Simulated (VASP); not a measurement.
Level of theory: LDA (Ceperley-Alder, Perdew-Zunger), VASP's LDA PAW potentials (set 64) (plane waves; VASP 6.6.1).

Input for VASP

File KPOINTS:
```
Automatic mesh
0
Gamma
8 8 2
0 0 0
```

**POSCAR**
```
MoSe2
1.0
  3.2900000000   0.0000000000   0.0000000000
 -1.6450000000   2.8492240000   0.0000000000
  0.0000000000   0.0000000000  12.9300000000
Mo Se
2 4
Direct
  0.6666670000   0.3333330000   0.7500000000
  0.3333330000   0.6666670000   0.2500000000
  0.6666670000   0.3333330000   0.3790000000
  0.3333330000   0.6666670000   0.8790000000
  0.3333330000   0.6666670000   0.6210000000
  0.6666670000   0.3333330000   0.1210000000
```

**INCAR**
```
# general
SYSTEM   =  MoSe2
PREC     =  Accurate
ENCUT    =  480
LREAL    =  .FALSE.
LASPH    =  .TRUE.

# electronic loop
EDIFF    =  1E-6
NELM     =  100
ALGO     =  Normal
LMAXMIX  =  4

# smearing
ISMEAR   =  0
SIGMA    =  0.05

# ions
IBRION   =  2
NSW      =  60
ISIF     =  3
EDIFFG   =  -0.01

# output
LWAVE    =  .FALSE.
LCHARG   =  .FALSE.
```

POTCAR, in this order: Mo_sv Se (LDA.64 set). Program: vasp_std.

What VASP printed:

**OSZICAR**
```
...
   5 F= -.45267405E+02 E0= -.45267405E+02  d E =-.349050E-02
       N       E                     dE             d eps       ncg     rms          rms(c)
DAV:   1    -0.452675756516E+02   -0.17013E-03   -0.53754E-03  1261   0.540E-01    0.920E-02
DAV:   2    -0.452674540710E+02    0.12158E-03   -0.35399E-04  1289   0.132E-01    0.279E-02
DAV:   3    -0.452674325529E+02    0.21518E-04   -0.54887E-05  1485   0.387E-02    0.163E-02
DAV:   4    -0.452674300953E+02    0.24576E-05   -0.19352E-05  1481   0.281E-02    0.166E-02
DAV:   5    -0.452674291994E+02    0.89587E-06   -0.46287E-06  1139   0.104E-02
   6 F= -.45267429E+02 E0= -.45267429E+02  d E =-.351490E-02
       N       E                     dE             d eps       ncg     rms          rms(c)
DAV:   1    -0.452674366118E+02   -0.65165E-05   -0.30517E-04  1275   0.129E-01    0.221E-02
DAV:   2    -0.452674294338E+02    0.71780E-05   -0.21285E-05  1318   0.321E-02    0.676E-03
DAV:   3    -0.452674281887E+02    0.12451E-05   -0.32549E-06  1123   0.941E-03    0.402E-03
DAV:   4    -0.452674280251E+02    0.16361E-06   -0.99209E-07   676   0.698E-03
   7 F= -.45267428E+02 E0= -.45267428E+02  d E =-.351373E-02
       N       E                     dE             d eps       ncg     rms          rms(c)
DAV:   1    -0.452681148617E+02   -0.68667E-03   -0.25781E-02  1240   0.959E-01    0.134E-01
DAV:   2    -0.452678452983E+02    0.26956E-03   -0.35455E-03  1455   0.343E-01    0.959E-02
DAV:   3    -0.452677464448E+02    0.98854E-04   -0.44243E-04  1363   0.107E-01    0.341E-02
DAV:   4    -0.452677283242E+02    0.18121E-04   -0.10314E-04  1367   0.551E-02    0.173E-02
DAV:   5    -0.452677280772E+02    0.24695E-06   -0.50110E-06  1258   0.113E-02
   8 F= -.45267728E+02 E0= -.45267728E+02  d E =-.300052E-03
       N       E                     dE             d eps       ncg     rms          rms(c)
DAV:   1    -0.452718247382E+02   -0.40964E-02   -0.23189E-01  1240   0.288E+00    0.401E-01
DAV:   2    -0.452693794769E+02    0.24453E-02   -0.31421E-02  1434   0.103E+00    0.288E-01
DAV:   3    -0.452684870831E+02    0.89239E-03   -0.40302E-03  1378   0.322E-01    0.102E-01
DAV:   4    -0.452683249389E+02    0.16214E-03   -0.92782E-04  1395   0.166E-01    0.519E-02
DAV:   5    -0.452683224004E+02    0.25385E-05   -0.46461E-05  1468   0.342E-02    0.218E-02
DAV:   6    -0.452683222142E+02    0.18626E-06   -0.57192E-06  1385   0.100E-02
   9 F= -.45268322E+02 E0= -.45268322E+02  d E =-.894189E-03
       N       E                     dE             d eps       ncg     rms          rms(c)
DAV:   1    -0.452822370130E+02   -0.13915E-01   -0.92833E-01  1240   0.576E+00    0.801E-01
DAV:   2    -0.452724070215E+02    0.98300E-02   -0.12548E-01  1433   0.205E+00    0.572E-01
DAV:   3    -0.452688277977E+02    0.35792E-02   -0.16399E-02  1385   0.648E-01    0.200E-01
DAV:   4    -0.452681823764E+02    0.64542E-03   -0.37264E-03  1389   0.334E-01    0.104E-01
DAV:   5    -0.452681706369E+02    0.11739E-04   -0.19331E-04  1474   0.696E-02    0.429E-02
DAV:   6    -0.452681700648E+02    0.57217E-06   -0.22354E-05  1501   0.198E-02    0.119E-02
DAV:   7    -0.452681700367E+02    0.28112E-07   -0.73680E-07   844   0.516E-03
  10 F= -.45268170E+02 E0= -.45268170E+02  d E =-.742012E-03
       N       E                     dE             d eps       ncg     rms          rms(c)
DAV:   1    -0.452737772784E+02   -0.56072E-02   -0.34746E-01  1240   0.354E+00    0.500E-01
DAV:   2    -0.452701530703E+02    0.36242E-02   -0.49518E-02  1462   0.128E+00    0.357E-01
DAV:   3    -0.452687343262E+02    0.14187E-02   -0.63033E-03  1356   0.404E-01    0.123E-01
DAV:   4    -0.452684860168E+02    0.24831E-03   -0.14263E-03  1388   0.204E-01    0.634E-02
DAV:   5    -0.452684838452E+02    0.21716E-05   -0.64041E-05  1502   0.399E-02    0.287E-02
DAV:   6    -0.452684831154E+02    0.72983E-06   -0.99992E-06  1465   0.133E-02
  11 F= -.45268483E+02 E0= -.45268483E+02  d E =-.105509E-02
       N       E                     dE             d eps       ncg     rms          rms(c)
DAV:   1    -0.452686732725E+02   -0.18943E-03   -0.32370E-03  1263   0.405E-01    0.857E-02
DAV:   2    -0.452686004345E+02    0.72838E-04   -0.98516E-04  1444   0.188E-01    0.441E-02
DAV:   3    -0.452685664658E+02    0.33969E-04   -0.18839E-04  1334   0.638E-02    0.117E-02
DAV:   4    -0.452685633060E+02    0.31598E-05   -0.22781E-05  1290   0.279E-02    0.831E-03
DAV:   5    -0.452685634395E+02   -0.13353E-06   -0.11664E-06   844   0.599E-03
  12 F= -.45268563E+02 E0= -.45268563E+02  d E =-.803242E-04
       N       E                     dE             d eps       ncg     rms          rms(c)
DAV:   1    -0.452697453518E+02   -0.11820E-02   -0.29634E-02  1256   0.123E+00    0.256E-01
DAV:   2    -0.452690961995E+02    0.64915E-03   -0.86063E-03  1437   0.560E-01    0.130E-01
DAV:   3    -0.452688015091E+02    0.29469E-03   -0.16426E-03  1327   0.188E-01    0.347E-02
DAV:   4    -0.452687735204E+02    0.27989E-04   -0.20465E-04  1297   0.841E-02    0.250E-02
DAV:   5    -0.452687749593E+02   -0.14389E-05   -0.11533E-05  1420   0.176E-02    0.192E-02
DAV:   6    -0.452687737795E+02    0.11798E-05   -0.77068E-06  1285   0.137E-02    0.201E-03
DAV:   7    -0.452687737402E+02    0.39378E-07   -0.85104E-07   697   0.580E-03
  13 F= -.45268774E+02 E0= -.45268774E+02  d E =-.290625E-03
       N       E                     dE             d eps       ncg     rms          rms(c)
DAV:   1    -0.452729423322E+02   -0.41686E-02   -0.11848E-01  1256   0.245E+00    0.513E-01
DAV:   2    -0.452703342507E+02    0.26081E-02   -0.34383E-02  1400   0.112E+00    0.260E-01
DAV:   3    -0.452691648812E+02    0.11694E-02   -0.65577E-03  1320   0.375E-01    0.692E-02
DAV:   4    -0.452690549652E+02    0.10992E-03   -0.80301E-04  1289   0.167E-01    0.504E-02
DAV:   5    -0.452690607828E+02   -0.58176E-05   -0.46604E-05  1709   0.354E-02    0.387E-02
DAV:   6    -0.452690559355E+02    0.48473E-05   -0.30379E-05  1469   0.257E-02    0.396E-03
DAV:   7    -0.452690557653E+02    0.17011E-06   -0.32175E-06  1134   0.998E-03
  14 F= -.45269056E+02 E0= -.45269056E+02  d E =-.572650E-03
       N       E                     dE             d eps       ncg     rms          rms(c)
DAV:   1    -0.452845992841E+02   -0.15543E-01   -0.47528E-01  1256   0.491E+00    0.103E+00
DAV:   2    -0.452740639369E+02    0.10535E-01   -0.13584E-01  1400   0.223E+00    0.518E-01
DAV:   3    -0.452694848680E+02    0.45791E-02   -0.25819E-02  1320   0.746E-01    0.139E-01
DAV:   4    -0.452690438140E+02    0.44105E-03   -0.32033E-03  1291   0.335E-01    0.102E-01
DAV:   5    -0.452690665005E+02   -0.22686E-04   -0.18339E-04  1740   0.707E-02    0.770E-02
DAV:   6    -0.452690470369E+02    0.19464E-04   -0.12196E-04  1463   0.513E-02    0.800E-03
DAV:   7    -0.452690464064E+02    0.63046E-06   -0.13236E-05  1394   0.202E-02    0.254E-03
DAV:   8    -0.452690463675E+02    0.38965E-07   -0.37937E-07   788   0.311E-03
  15 F= -.45269046E+02 E0= -.45269046E+02  d E =-.563252E-03
       N       E                     dE             d eps       ncg     rms          rms(c)
DAV:   1    -0.452734302865E+02   -0.43839E-02   -0.12988E-01  1256   0.257E+00    0.537E-01
DAV:   2    -0.452706005212E+02    0.28298E-02   -0.38880E-02  1422   0.119E+00    0.276E-01
DAV:   3    -0.452692675614E+02    0.13330E-02   -0.73107E-03  1334   0.399E-01    0.721E-02
DAV:   4    -0.452691468831E+02    0.12068E-03   -0.88156E-04  1268   0.174E-01    0.515E-02
DAV:   5    -0.452691531464E+02   -0.62633E-05   -0.50808E-05  1731   0.368E-02    0.407E-02
DAV:   6    -0.452691483653E+02    0.47811E-05   -0.30902E-05  1480   0.264E-02    0.398E-03
DAV:   7    -0.452691481685E+02    0.19673E-06   -0.33889E-06  1135   0.100E-02
  16 F= -.45269148E+02 E0= -.45269148E+02  d E =-.665053E-03
```

File OUTCAR:
```
------------------------ aborting loop because EDIFF is reached ----------------------------------------
  FORCE on cell =-STRESS in cart. coord.  units (eV):
  Direction    XX          YY          ZZ          XY          YZ          ZX
  --------------------------------------------------------------------------------------
  Total       -0.0445638     -0.0445638      0.0174743      0.0000000      0.0000000      0.0000000
  in kB       -0.6113061     -0.6113062      0.2397043      0.0000000      0.0000000      0.0000000
  external PRESSURE =      -0.3276360 kB  Pullay stress =       0.0000000 kB
  volume of cell :      116.80
      direct lattice vectors                 reciprocal lattice vectors
     3.253026957  0.000000000 -0.000000000     0.307405999  0.177480910 -0.000000000
    -1.626513479  2.817204391  0.000000000    -0.000000000  0.354961821 -0.000000000
     0.000000000  0.000000000 12.744646064     0.000000000 -0.000000000  0.078464321
  FREE ENERGIE OF THE ION-ELECTRON SYSTEM (eV)
  ---------------------------------------------------
  free  energy   TOTEN  =       -45.2691481685 eV

  energy  without entropy=      -45.2691481685  energy(sigma->0) =      -45.26914817

 reached required accuracy - stopping structural energy minimisation
```
(Selected blocks of OUTCAR.)

CONTCAR:
```
MoSe2
   1.00000000000000
     3.2530269571289279    0.0000000000000000   -0.0000000000000000
    -1.6265134785644639    2.8172043914326865    0.0000000000000000
     0.0000000000000000    0.0000000000000000   12.7446460642809196
  Mo              Se
     2     4
Direct
     0.6666669999999968    0.3333330000000032    0.7500000000000000
     0.3333330000000032    0.6666669999999968    0.2500000000000000
     0.6666669999999968    0.3333330000000032    0.3802394081551935
     0.3333330000000032    0.6666669999999968    0.8802394081551933
     0.3333330000000032    0.6666669999999968    0.6197605918448067
     0.6666669999999968    0.3333330000000032    0.1197605918448067
```

Energy and stress use the plane-wave basis of the starting cell.

The compound is MoSe2 in the 2H layered structure. This run relaxes it. Symmetry was kept, so distortions that lower it aren't found.
